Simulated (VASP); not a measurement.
```xyz
4
Lattice="1.2775 -2.2569 0.0000 1.2775 2.2569 0.0000 0.0000 0.0000 4.2255" Properties=species:S:1:pos:R:3 pbc="T T T"
B      1.2775    -0.7523     2.1138
B      1.2775     0.7523     0.0010
N      1.2775    -0.7523     3.6963
N      1.2775     0.7523     1.5836
```

These are PBE GGA, VASP's PBE PAW potentials (set 64) (plane waves; VASP) values and carry that method's errors. Settings: 600 eV cut-off, 12×12×6 Γ-centred mesh, Gaussian smearing of 0.050 eV, potentials B N.

Q: Give the stress tensor in GPa (positive for a compressed cell).

A: 
```
 -2.40    0.00    0.00
  0.00  -17.79    0.00
  0.00    0.00   -1.44
```
The pressure is its mean diagonal, -7.21 GPa.

The compound is BN in the wurtzite structure, a metastable high-pressure form. This cell was strained or had an atom moved on purpose.
